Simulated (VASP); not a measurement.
# SiB (P1) in VASP: notebook, part 2 of 2

VASP 6.6.1.

**4. Single point, r2SCAN**

Input file INCAR:

```
SYSTEM = SiB
PREC     = Accurate       ! precision mode
ENCUT    = 520            ! plane-wave cutoff, eV
EDIFF    = 1E-6           ! SCF threshold, eV
ISMEAR   = 0              ! smearing method
SIGMA    = 0.1            ! smearing width, eV
LREAL    = .False.        ! projectors in reciprocal space
LASPH    = .True.         ! aspherical terms in the spheres
NELM     = 150            ! most SCF steps
ALGO     = Normal         ! electronic algorithm
ISIF     = 2              ! what is computed and relaxed
LWAVE    = .False.        ! write WAVECAR
LCHARG   = .False.        ! write CHGCAR
METAGGA  = R2SCAN         ! meta-GGA
LMIXTAU  = .True.       
NBANDS   = 24             ! bands
KPAR     = 4
```

Input file KPOINTS:

```
Automatic mesh
0
Gamma
  10 10 4
  0 0 0
```

Input file POSCAR:

```
SiB                                     
1.0
    3.4073439975     -0.0001337150      0.0022274263
    1.6796159193      2.9981133689     -0.0014804553
    0.8865817515      0.6720766213      9.5023902410
  Si              B             
     4     4
Direct
     0.9377798604365615    0.2363152405519684    0.8797709424862415
     0.1515894208541180    0.9275032911069374    0.1238067608143636
     0.4329205992808128    0.5821069882743763    0.6408457995181083
     0.1728834167011085    0.9331176653501542    0.3773354506415679
     0.7757469144206154    0.9290575085471368    0.5789455927472168
     0.4932872531491710    0.2571020493465895    0.4322600265541293
     0.2708367114502765    0.5746497081291548    0.8678382207905763
     0.4750209937073365    0.3001017086936859    0.0539967364478060
```

Potentials or basis: VASP PAW PBE potentials, release 64 (Si, B).

Run with:

```bash
$ cat potpaw_PBE.64/Si/POTCAR potpaw_PBE.64/B/POTCAR > POTCAR
$ mpirun -np 4 vasp_std > vasp.out
```

OUTCAR:

```text
SYSTEM = SiB
   PREC = Accurate
   ENCUT = 520
   EDIFF = 1E-6
   ISMEAR = 0
   LREAL = .False.
   LASPH = .True.
   NELM = 150
   ISIF = 2
   METAGGA = R2SCAN

 ion  position               nearest neighbor table
   1  0.938  0.236  0.880-   7 1.97   7 1.99   7 1.99   8 2.14   2 2.48   3 2.78   3 3.13
   2  0.152  0.928  0.124-   8 2.04   8 2.09   8 2.15   4 2.44   1 2.48
   3  0.433  0.582  0.641-   5 2.05   5 2.07   5 2.08   7 2.19   6 2.33   4 2.71   1 2.78   1 3.13

   4  0.173  0.933  0.377-   6 2.03   6 2.06   6 2.06   5 2.25   2 2.44   3 2.71
   5  0.776  0.929  0.579-   6 1.74   3 2.05   3 2.07   3 2.08   4 2.25
   6  0.493  0.257  0.432-   5 1.74   4 2.03   4 2.06   4 2.06   3 2.33
[... 869 lines left out ...]
  in kB      -13.5419894    -14.1507728    -12.5383313     -0.5847235     -0.2029396      0.3024390
  external PRESSURE =     -13.4103645 kB  Pullay stress =       0.0000000 kB

 VOLUME and BASIS-vectors are now :
 -----------------------------------------------------------------------------
  energy-cutoff  :      520.00
  volume of cell :       97.07
      direct lattice vectors                 reciprocal lattice vectors
     3.407343997 -0.000133715  0.002227426     0.293487568 -0.164426642 -0.015753239
     1.679615919  2.998113369 -0.001480455     0.000028510  0.333515470 -0.023591246
     0.886581751  0.672076621  9.502390241    -0.000068791  0.000090504  0.105236697

 POSITION                                       TOTAL-FORCE (eV/Angst)
 -----------------------------------------------------------------------------------
      4.37225      1.29965      8.36167        -0.011373      0.005245      0.191515
      2.18413      2.86395      1.17542         0.036457      0.012464     -0.058893
      3.02099      2.17586      6.08967         0.000469     -0.008048     -0.105207
      2.49089      3.05117      3.58459        -0.009843     -0.008052      0.023829
      4.71698      3.17441      5.50172         0.020398     -0.020041      0.047389
      2.49587      1.06127      4.10822        -0.023925      0.021056     -0.051153
      2.65743      2.30608      8.24629        -0.011188     -0.021318     -0.137681
      2.17049      0.93597      0.51371        -0.000995      0.018695      0.090200
 -----------------------------------------------------------------------------------
    total drift:                                0.000117      0.000010      0.000417

  FREE ENERGIE OF THE ION-ELECTRON SYSTEM (eV)
  ---------------------------------------------------
  free  energy   TOTEN  =       -61.9541562344 eV

  energy  without entropy=      -61.9500535339  energy(sigma->0) =      -61.95210488
```

OSZICAR:

```text
N       E                     dE             d eps       ncg     rms          rms(c)
DAV:   1     0.310907352445E+02    0.31091E+02   -0.12098E+04  9792   0.104E+03
DAV:   2    -0.644461019889E+02   -0.95537E+02   -0.89756E+02 12632   0.169E+02
DAV:   3    -0.686368213286E+02   -0.41907E+01   -0.41461E+01 13112   0.318E+01
DAV:   4    -0.686787209698E+02   -0.41900E-01   -0.41868E-01 12176   0.369E+00
DAV:   5    -0.686792773028E+02   -0.55633E-03   -0.55627E-03 13448   0.407E-01    0.126E+01
DAV:   6    -0.646264420435E+02    0.40528E+01   -0.70804E+00 11656   0.125E+01    0.754E+00
DAV:   7    -0.617661618157E+02    0.28603E+01   -0.10741E+00 12688   0.568E+00    0.316E+00
DAV:   8    -0.617708207813E+02   -0.46590E-02   -0.58090E-01 12232   0.443E+00    0.759E-01
DAV:   9    -0.618821466504E+02   -0.11133E+00   -0.33212E-01 10840   0.361E+00    0.275E-01
DAV:  10    -0.619492727594E+02   -0.67126E-01   -0.57193E-02 11560   0.160E+00    0.107E-01
DAV:  11    -0.619536849149E+02   -0.44122E-02   -0.74941E-03 12336   0.650E-01    0.647E-02
DAV:  12    -0.619548486780E+02   -0.11638E-02   -0.16608E-03 12272   0.294E-01    0.352E-02
DAV:  13    -0.619539732608E+02    0.87542E-03   -0.51555E-04 11520   0.182E-01    0.123E-02
DAV:  14    -0.619541413315E+02   -0.16807E-03   -0.11258E-04 12160   0.814E-02    0.550E-03
DAV:  15    -0.619541559407E+02   -0.14609E-04   -0.13028E-05 12480   0.273E-02    0.304E-03
DAV:  16    -0.619541569715E+02   -0.10308E-05   -0.13626E-06  8832   0.101E-02    0.194E-03
DAV:  17    -0.619541562344E+02    0.73713E-06   -0.83398E-07  7704   0.707E-03
   1 F= -.61954156E+02 E0= -.61952105E+02  d E =-.410270E-02
```

It took 5.5 min on 4 MPI ranks of Intel Xeon Platinum 8488C (Sapphire Rapids), shared host; peak memory 0.48 GiB.

Results:

```
Free energy            : -61.9542 eV
Pressure               : -1.3 GPa
Largest force          : 0.192 eV/Å
Band gap on the k mesh : none (metal or under the smearing width)
```

Forces on the atoms (eV/Å):
```
Si  -0.011  0.005  0.192
Si   0.036  0.012 -0.059
Si   0.000 -0.008 -0.105
Si  -0.010 -0.008  0.024
B    0.020 -0.020  0.047
B   -0.024  0.021 -0.051
B   -0.011 -0.021 -0.138
B   -0.001  0.019  0.090
```

Stress tensor (GPa, compression positive):
```
-1.35 -0.06  0.03
-0.06 -1.42 -0.02
 0.03 -0.02 -1.25
```

Levels at points of the mesh, in eV from the Fermi level:
```tsv
k point	band 11	band 12	band 13	band 14	band 15	band 16	band 17	band 18
(0.00, 0.00, 0.00)	-1.30	-1.10	-0.34	0.29	0.65	2.99	3.20	3.59
(0.50, 0.00, 0.00)	-3.67	-3.27	-1.71	-1.52	1.16	1.31	1.63	2.80
(0.00, 0.50, 0.00)	-3.61	-3.47	-2.01	-1.49	0.84	1.46	2.13	2.64
(0.50, 0.50, 0.00)	-3.72	-3.19	-2.74	-1.20	-0.45	1.52	1.87	2.87
(0.00, 0.00, 0.50)	-1.31	-1.07	0.16	0.66	1.49	3.07	3.12	3.55
(0.50, 0.00, 0.50)	-3.16	-2.18	-2.03	-1.37	0.15	0.50	1.60	2.54
(0.00, 0.50, 0.50)	-2.97	-2.42	-1.90	-1.66	0.02	1.16	1.65	2.39
(0.50, 0.50, 0.50)	-3.23	-2.89	-2.79	-2.25	-0.17	1.26	2.62	2.82
```

Caveat: the PAW data sets were made with another functional, which shifts forces and pressure a little.
